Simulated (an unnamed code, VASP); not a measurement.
# BePtC3: VASP beside the unnamed code

```
Be Pt C
1.0
     3.60830    0.00000    0.00000
     0.00000    3.60830    0.00000
     0.00000    0.00000    3.60830
Be Pt C
1 1 3
Direct
  0.50000 0.50000 0.50000
  0.00000 0.00000 0.00000
  0.50000 0.50000 0.00000
  0.00000 0.50000 0.50000
  0.50000 0.00000 0.50000
```

Change from the starting cell: species swapped into the Rb3AuO type (Pm-3m, No. 221).

Alike in both runs: functional PBE; k mesh 10 × 10 × 10; occupations gaussian, width 0.1 eV; no spin polarisation.

The unnamed code relaxed the structure, and its values are those at the end. VASP's run is a single point on that final structure, the one shown.

|  | VASP | unnamed code |
| --- | --- | --- |
| version | VASP 6.6.1 | unnamed code |
| potentials or method | VASP PAW PBE potentials, release 64 (Be, Pt, C) | scalar-relativistic, plane waves, PAW |
| plane-wave cutoff (eV) | 520 | 420 |
| valence electrons in the cell | 24 | 32 |

The unnamed code gave:

- gap on the k mesh at the Fermi level (eV): none
- pressure (GPa): 0.0

**Question.** Which values does VASP return?

**Answer.** gap on the k mesh at the Fermi level (eV): none; pressure (GPa): 0.1.

A gap of «none» marks a metal or a gap that the smearing closes. With one functional, cell and mesh, what is left measures potentials, basis and numerics. The two sets of potentials don't hold the same shells in valence.

The runs have no spin-orbit coupling, so splittings on Pt are missing.

Cost of the runs:

- unnamed code: 7.3 s of wall time on 1 thread of an Intel Xeon Platinum 8259CL (Skylake/Cascade Lake), started by `dft run input.yaml --threads 1 --pin off --max-ram 2048MiB --backend cpu --events-out ev --progress --plain --runs-dir out`.

Each run was timed once on a host shared with other jobs, which can slow it. The unnamed code's time covers its whole relaxation, of 2 steps. The unnamed code was a development build. These times show the scale of the cost.
